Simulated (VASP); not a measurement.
Input:

```
CELL_PARAMETERS angstrom
      2.12373    -3.67840     0.00000
      2.12373     3.67840     0.00000
      0.00000     0.00000     5.38290
ATOMIC_POSITIONS crystal
  Te 0.33333 0.66667 0.24095
  Te 0.66667 0.33333 0.75905
  Pt 0.00000 0.00000 0.00000
```

All values below come from PBE GGA, VASP's PBE PAW potentials (set 64) (plane waves; VASP). Run with 480 eV cut-off, 8×8×6 Γ-centred mesh, first-order Methfessel-Paxton smearing of 0.10 eV, potentials Te Pt.

Task: Give the stress tensor in GPa (positive for a compressed cell).

Result: 
```
-6.09   0.00   0.00
 0.00  -6.09   0.00
 0.00   0.00  -1.56
```
The pressure is its mean diagonal, -4.58 GPa.

The compound is PtTe2 in the 1T layered structure. This cell was strained or had an atom moved on purpose. Symmetry was kept, so distortions that lower it aren't found.
